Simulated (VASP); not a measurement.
# Janus WSSe monolayer and its bilayer, part 5 of 6

What are the lattice, gap and band positions of Janus WSSe monolayer, and what does a second sheet change?

VASP 6.6.1, plane waves and PAW; the level of theory is named at each step.

So far. Step 13 (A rigid stacking): Energy at zero smearing: -47.54588 eV.

## Step 14: Relaxing the bilayer

Level of this step: PBE with D3(BJ), no spin polarisation; plane waves and PAW (W, S, Se) (VASP).

The lowest stacking relaxes at the monolayer's lattice.

INCAR

```
SYSTEM = WSeS
PREC = Normal
ENCUT = 350
EDIFF = 1E-06
NELM = 120
ISMEAR = 0
SIGMA = 0.03
LREAL = .FALSE.
ALGO = Fast
GGA = PE
IVDW = 12
NBANDS = 24
LASPH = .TRUE.
LORBIT = 11
LWAVE = .FALSE.
LCHARG = .FALSE.
KPAR = 4
IBRION = 2
NSW = 50
ISIF = 2
EDIFFG = -0.015
POTIM = 0.4
MAXMIX = 40
IDIPOL = 3
LDIPOL = .TRUE.
DIPOL = 0.5 0.5 0.499
```

POSCAR

```
WSeS
1.0
    3.2152027298      0.0000000000      0.0000000000
   -1.6076013649      2.7844472423      0.0000000000
    0.0000000000      0.0000000000     26.6201258892
W S Se
2 2 2
Direct
    0.3333333300      0.6666666700      0.3772199000
    0.6666666700      0.3333333300      0.6161392400
    0.6666666700      0.3333333300      0.3193072800
    0.3333333300      0.6666666700      0.5582266200
    0.6666666700      0.3333333300      0.4417733800
    0.3333333300      0.6666666700      0.6806927200
```

KPOINTS

```
Automatic mesh
0
Gamma
12 12 1
0 0 0
```

Potentials, in the order of the species: W, S and Se (PBE family, release 64).

Started as:

```bash
$ mpirun -np 4 vasp_std
```

The program printed:

```text
[... set-up lines as in an earlier step ...]
 entering main loop
       N       E                     dE             d eps       ncg     rms          rms(c)
[... 5 cycles as in an earlier step ...]
RMM:   6    -0.455583451620E+02    0.21846E+01   -0.81161E+00   963   0.118E+01    0.139E+01
RMM:   7    -0.452509011543E+02    0.30744E+00   -0.17664E+00   920   0.690E+00    0.774E+00
RMM:   8    -0.452821496593E+02   -0.31249E-01   -0.81783E-01   936   0.425E+00    0.221E+00
RMM:   9    -0.452695163770E+02    0.12633E-01   -0.15778E-01   957   0.249E+00    0.124E+00
RMM:  10    -0.452669326604E+02    0.25837E-02   -0.36202E-02   983   0.868E-01    0.116E+00
RMM:  11    -0.452669086030E+02    0.24057E-04   -0.81510E-03  1045   0.399E-01    0.511E-01
RMM:  12    -0.452670945700E+02   -0.18597E-03   -0.17421E-03  1075   0.186E-01    0.268E-01
RMM:  13    -0.452669991995E+02    0.95371E-04   -0.46738E-04   944   0.117E-01    0.232E-01
RMM:  14    -0.452671041542E+02   -0.10495E-03   -0.34918E-04   954   0.797E-02    0.756E-02
RMM:  15    -0.452671578508E+02   -0.53697E-04   -0.83225E-05   968   0.478E-02    0.138E-02
RMM:  16    -0.452672473177E+02   -0.89467E-04   -0.37539E-05   986   0.274E-02    0.261E-02
RMM:  17    -0.452672858860E+02   -0.38568E-04   -0.13507E-05   908   0.148E-02    0.235E-02
RMM:  18    -0.452673129997E+02   -0.27114E-04   -0.12608E-05   882   0.132E-02    0.214E-02
RMM:  19    -0.452673262732E+02   -0.13273E-04   -0.27573E-06   627   0.771E-03    0.457E-03
RMM:  20    -0.452673336264E+02   -0.73532E-05   -0.16338E-06   605   0.485E-03    0.184E-03
RMM:  21    -0.452673388770E+02   -0.52506E-05   -0.48304E-07   553   0.310E-03    0.455E-03
RMM:  22    -0.452673442086E+02   -0.53317E-05   -0.26782E-07   504   0.229E-03    0.177E-03
RMM:  23    -0.452673460627E+02   -0.18541E-05   -0.10314E-07   364   0.160E-03    0.205E-03
RMM:  24    -0.452673483530E+02   -0.22902E-05   -0.11959E-07   345   0.157E-03    0.362E-04
RMM:  25    -0.452673486868E+02   -0.33387E-06   -0.51048E-08   298   0.135E-03
   1 F= -.47570364E+02 E0= -.47570364E+02  d E =-.475704E+02
 curvature:   0.00 expect dE= 0.000E+00 dE for cont linesearch  0.000E+00
 trial: gam= 0.00000 g(F)=  0.108E-03 g(S)=  0.000E+00 ort = 0.000E+00 (trialstep = 0.100E+01)
 search vector abs. value=  0.108E-03
 bond charge predicted
       N       E                     dE             d eps       ncg     rms          rms(c)
DAV:   1    -0.452671214949E+02    0.22686E-03   -0.80550E-03  1200   0.435E-01    0.207E-02
RMM:   2    -0.452671292537E+02   -0.77587E-05   -0.14239E-04   921   0.635E-02    0.442E-02
RMM:   3    -0.452671060597E+02    0.23194E-04   -0.36498E-05   924   0.331E-02    0.313E-02
RMM:   4    -0.452671272255E+02   -0.21166E-04   -0.92840E-06   908   0.175E-02    0.898E-03
RMM:   5    -0.452671279365E+02   -0.71100E-06   -0.53145E-06   767   0.103E-02
   2 F= -.47570457E+02 E0= -.47570457E+02  d E =-.931137E-04
[... from here on, the cycles between the ionic steps are left out ...]
   3 F= -.47570562E+02 E0= -.47570562E+02  d E =-.198079E-03
   4 F= -.47570594E+02 E0= -.47570594E+02  d E =-.317577E-04
   5 F= -.47570688E+02 E0= -.47570688E+02  d E =-.125805E-03
   6 F= -.47570866E+02 E0= -.47570866E+02  d E =-.303310E-03
   7 F= -.47571189E+02 E0= -.47571189E+02  d E =-.626675E-03
   8 F= -.47571684E+02 E0= -.47571684E+02  d E =-.112141E-02
   9 F= -.47572097E+02 E0= -.47572097E+02  d E =-.153454E-02
  10 F= -.47572248E+02 E0= -.47572248E+02  d E =-.150560E-03
  11 F= -.47572671E+02 E0= -.47572671E+02  d E =-.574037E-03
  12 F= -.47573314E+02 E0= -.47573314E+02  d E =-.121751E-02
  13 F= -.47573844E+02 E0= -.47573844E+02  d E =-.174672E-02
  14 F= -.47573944E+02 E0= -.47573944E+02  d E =-.100665E-03
  15 F= -.47573950E+02 E0= -.47573950E+02  d E =-.106783E-03
  16 F= -.47573951E+02 E0= -.47573951E+02  d E =-.107085E-03
 curvature:  -0.63 expect dE=-0.203E-04 dE for cont linesearch -0.155E-06
 ZBRENT: accuracy reached
 trial: gam= 0.08392 g(F)=  0.321E-04 g(S)=  0.000E+00 ort = 0.113E-04 (trialstep = 0.642E+00)
 search vector abs. value=  0.377E-04
 bond charge predicted
       N       E                     dE             d eps       ncg     rms          rms(c)
DAV:   1    -0.452433465974E+02    0.52694E-04   -0.77778E-04   960   0.133E-01    0.149E-02
RMM:   2    -0.452433474587E+02   -0.86134E-06   -0.31965E-05   913   0.336E-02    0.581E-02
RMM:   3    -0.452433450030E+02    0.24558E-05   -0.12612E-05   896   0.168E-02    0.163E-02
RMM:   4    -0.452433486704E+02   -0.36674E-05   -0.14759E-06   555   0.820E-03    0.683E-03
RMM:   5    -0.452433495667E+02   -0.89631E-06   -0.32826E-07   523   0.359E-03
  17 F= -.47573965E+02 E0= -.47573965E+02  d E =-.145936E-04
 trial-energy change:   -0.000015  1 .order   -0.000014   -0.000021   -0.000007
 step:   0.9396(harm=  0.9396)  dis= 0.00069  next Energy=   -47.573966 (dE=-0.155E-04)
 reached required accuracy - stopping structural energy minimisation
```

It took 65 s on 4 MPI ranks of Intel Xeon 6975P-C (Granite Rapids), shared host; peak memory 0.93 GiB.

From OUTCAR (step 14):

```text
   NELECT =      36.0000    total number of electrons

 Edisp (eV)   -2.33055

 dipolmoment           0.000000      0.000000     -0.066587 electrons x Angstroem

 E-fermi :   0.3025

 k-point     1 :       0.0000    0.0000    0.0000
  band No.  band energies     occupation
    ...
     14      -1.7979      2.00000
     15      -1.1653      2.00000
     16      -1.1653      2.00000
     17      -0.5511      2.00000
     18       0.1271      2.00000
     19       2.3789      0.00000
     20       2.3789      0.00000
     21       2.6552      0.00000
     22       2.6552      0.00000
     23       3.0378      0.00000
    ...

 Edisp (eV)   -2.33062

  Total      -0.21565    -0.21565    -0.14284     0.00000     0.00000     0.00000
  in kB      -1.44978    -1.44978    -0.96028     0.00000     0.00000     0.00000
  external pressure =       -1.29 kB  Pullay stress =        0.00 kB

 POSITION                                       TOTAL-FORCE (eV/Angst)
 -----------------------------------------------------------------------------------
     -0.00000      1.85630     10.10393         0.000000     -0.000000      0.000387
      1.60760      0.92815     16.33939        -0.000000      0.000000     -0.001504
      1.60760      0.92815      8.56247        -0.000000      0.000000      0.004026
     -0.00000      1.85630     14.79976        -0.000000      0.000000      0.002152
      1.60760      0.92815     11.82116         0.000000     -0.000000     -0.007830
     -0.00000      1.85630     18.05688         0.000000     -0.000000      0.002769
 -----------------------------------------------------------------------------------
    total drift:                                0.000003      0.000006      0.002085

  FREE ENERGIE OF THE ION-ELECTRON SYSTEM (eV)
  ---------------------------------------------------
  free  energy   TOTEN  =       -47.5739653796 eV

  energy  without entropy=      -47.5739653796  energy(sigma->0) =      -47.57396538

 vacuum level on the upper side and lower side of the slab         4.421         5.769

[... 8 parts as in an earlier step ...]

[... 10 further parts left out ...]
```

CONTCAR:

```
WSeS
   1.00000000000000
     3.2152027298000001    0.0000000000000000    0.0000000000000000
    -1.6076013649000001    2.7844472423000002    0.0000000000000000
     0.0000000000000000    0.0000000000000000   26.6201258892000006
  W               S               Se
     2     2     2
Direct
     0.3333333300000021    0.6666666699999979    0.3795599636962507
     0.6666666699999979    0.3333333300000021    0.6137985126219827
     0.6666666699999979    0.3333333300000021    0.3216538858642934
     0.3333333300000021    0.6666666699999979    0.5559614814201052
     0.6666666699999979    0.3333333300000021    0.4440683616359052
     0.3333333300000021    0.6666666699999979    0.6783169347614653
```

The steps of the relaxation:

```
step  energy less that of the first step (eV)  largest force (eV/Å)
   1                                   0.0000                0.0337
   2                                  -0.0001                0.0262
   3                                  -0.0002                0.0583
   4                                  -0.0002                0.0570
   5                                  -0.0003                0.0540
   6                                  -0.0005                0.0541
   7                                  -0.0008                0.0641
   8                                  -0.0013                0.0778
   9                                  -0.0017                0.1188
  10                                  -0.0019                0.1151
  11                                  -0.0023                0.1029
  12                                  -0.0030                0.0803
  13                                  -0.0035                0.0498
  14                                  -0.0036                0.0224
  15                                  -0.0036                0.0191
  16                                  -0.0036                0.0200
  17                                  -0.0036                0.0078
```

The atoms that moved most (Å):

```
atom     dx     dy      dz  length
 Se6  0.000  0.000  -0.063   0.063
  S3  0.000  0.000   0.062   0.062
  W2  0.000  0.000  -0.062   0.062
  W1  0.000  0.000   0.062   0.062
 Se5  0.000  0.000   0.061   0.061
  S4  0.000  0.000  -0.060   0.060
```

Final coordinates:

```xyz
6
Lattice="3.2152 0.0000 0.0000 -1.6076 2.7844 0.0000 0.0000 0.0000 26.6201" Properties=species:S:1:pos:R:3
W     0.0000    1.8563   10.1039
W     1.6076    0.9281   16.3394
S     1.6076    0.9281    8.5625
S     0.0000    1.8563   14.7998
Se    1.6076    0.9281   11.8212
Se    0.0000    1.8563   18.0569
```

This step gave:

```yaml
electronic_cycles: 129
free_energy_toten: -47.57 eV
fermi_energy: 0.3025 eV
dipole_moment: 0, 0, -0.06659 e·Å
gap_on_the_k_mesh: 1.032 eV
least_direct_gap_on_the_k_mesh: 1.199 eV
```

The run ended after 17 ionic steps, 0.004 eV below its first step, once the forces on the free atoms met EDIFFG = -0.015.

(Continued in part 6 of 6.)

[Lines on the potential files, build, host, timing and source positions are cut from VASP's logs without a mark.]

[Logs are printed without paths, hosts, clocks, repeated set-up lines and the standing remarks that a program may print on its own settings, such as how far it seeks lower states.]

[Hosts, paths, dates, database ids (printed as entryN), source tags and the programs' standing remarks are cut or masked in the printed files.]

[Runs that stopped without an error message from VASP are left out.]

[In band tables of VASP the shares of atoms and orbitals are scaled to a sum of 1 inside the atoms' spheres.]
